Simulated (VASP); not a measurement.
A 71-atom supercell of GaN (wurtzite) holds C on the Ga site with a neighbouring N vacancy in charge state +0. It is relaxed twice with PBE, for total moments of 0 and 2 μB. HSE06 then gives the energies at these fixed geometries, without spin polarisation for 0 μB and with the total moment held for 2 μB. Method: HSE06 screened hybrid, VASP's PBE PAW potentials (set 64) (plane waves; VASP). Run with PREC = Normal, LREAL = Auto, ISYM = 0, EDIFF = 1E-5, 400 eV cut-off, 1×1×1 Γ-centred mesh, Gaussian smearing of 0.050 eV, potentials Ga N C.

The supercell is sampled at Γ alone, which is coarse: total energies, pressure and levels can be off, energies of defects by several tenths of an eV.

### Question
Which spin state lies lower, and by how much?

### Answer
The state with 0 μB lies lower, by 0.54 eV.

The cell is a supercell with a defect, built from GaN (wurtzite). The cell's shape comes from a PBE relaxation.
